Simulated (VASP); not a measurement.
VASP runs on MnSb (NiAs type) share one base input (PBE GGA, plane waves, VASP's PBE PAW potentials (set 64)) and change the settings named in each case.

KPOINTS:
```
K-points
0
Gamma
  8 8 5
0 0 0
```

INCAR:
```
LORBIT  =  10
LMAXMIX  =  4   # l cut-off of mixed one-centre charges
ISIF  =  2   # forces and stress, cell fixed
SYSTEM  =  MnSb
ALGO  =  Normal
PREC  =  Accurate
LASPH  =  .True.   # aspherical one-centre terms
ENCUT  =  400   # plane-wave cut-off (eV)
EDIFF  =  1E-6
ISMEAR  =  1   # Methfessel-Paxton
LREAL  =  .False.
SIGMA  =  0.1   # width (eV)
NELM  =  100
MAGMOM  =  2*3.6 2*0.0
LCHARG  =  .False.
GGA  =  PE   # PBE
ISPIN  =  2   # spin-polarised
LWAVE  =  .False.
```

### POSCAR
```
MnSb
4.130
  0.5000000000  -0.8660254237   0.0000000000
  0.5000000000   0.8660254237   0.0000000000
  0.0000000000   0.0000000000   1.4019370460
Mn Sb
2 2
Direct
  0.0000000000   0.0000000000   0.5000000000
  0.0000000000   0.0000000000   0.0000000000
  0.3333330000   0.6666670000   0.2500000000
  0.6666670000   0.3333330000   0.7500000000
```

POTCAR, in this order: Mn_pv Sb (PBE.64 set). Program: vasp_std.

```json
[
 {"change": "base run", "E(σ→0) (eV/atom)": "-6.5789", "pressure (GPa)": "-3.12", "moment (μB)": "6.70", "−TS (eV)": "-0.0002"},
 {"change": "LDAU = .TRUE., LDAUJ = 0 0, LDAUL = 2 -1, LDAUTYPE = 2, LDAUU = 1.0 0", "E(σ→0) (eV/atom)": "-6.2683", "pressure (GPa)": "-0.01", "moment (μB)": "7.17", "−TS (eV)": "0.0021"},
 {"change": "LDAU = .TRUE., LDAUJ = 0 0, LDAUL = 2 -1, LDAUTYPE = 2, LDAUU = 2.0 0", "E(σ→0) (eV/atom)": "-5.9927", "pressure (GPa)": "3.13", "moment (μB)": "7.55", "−TS (eV)": "-0.0004"},
 {"change": "LDAU = .TRUE., LDAUJ = 0 0, LDAUL = 2 -1, LDAUTYPE = 2, LDAUU = 3.0 0", "E(σ→0) (eV/atom)": "-5.7572", "pressure (GPa)": "5.83", "moment (μB)": "7.85", "−TS (eV)": "0.0003"},
 {"change": "LDAU = .TRUE., LDAUJ = 0 0, LDAUL = 2 -1, LDAUTYPE = 2, LDAUU = 4.0 0", "E(σ→0) (eV/atom)": "-5.5484", "pressure (GPa)": "7.93", "moment (μB)": "8.03", "−TS (eV)": "-0.0009"},
 {"change": "LDAU = .TRUE., LDAUJ = 0 0, LDAUL = 2 -1, LDAUTYPE = 2, LDAUU = 5.0 0", "E(σ→0) (eV/atom)": "-5.3623", "pressure (GPa)": "9.71", "moment (μB)": "8.15", "−TS (eV)": "0.0013"},
 {"change": "LDAU = .TRUE., LDAUJ = 0 0, LDAUL = 2 -1, LDAUTYPE = 2, LDAUU = 6.0 0", "E(σ→0) (eV/atom)": "-5.1929", "pressure (GPa)": "11.11", "moment (μB)": "8.18", "−TS (eV)": "0.0019"},
 {"change": "LDAU = .TRUE., LDAUJ = 0 0, LDAUL = 2 -1, LDAUTYPE = 2, LDAUU = 8.0 0", "E(σ→0) (eV/atom)": "-4.8961", "pressure (GPa)": "13.71", "moment (μB)": "8.32", "−TS (eV)": "-0.0016"},
 {"change": "LDAU = .TRUE., LDAUJ = 0 0, LDAUL = 2 -1, LDAUTYPE = 2, LDAUU = 5.0 0, LMAXMIX = 2", "E(σ→0) (eV/atom)": "-5.3623", "pressure (GPa)": "9.71", "moment (μB)": "8.15", "−TS (eV)": "0.0013"}
]
```
 Energies of different potentials or functionals have different zeros. The moments were started parallel, and other spin orders were not tried in this run.  The base run's pressure lies -0.44 GPa from that at 750 eV (Pulay error).

The compound is MnSb in the NiAs type structure. The cell was not relaxed at this level.
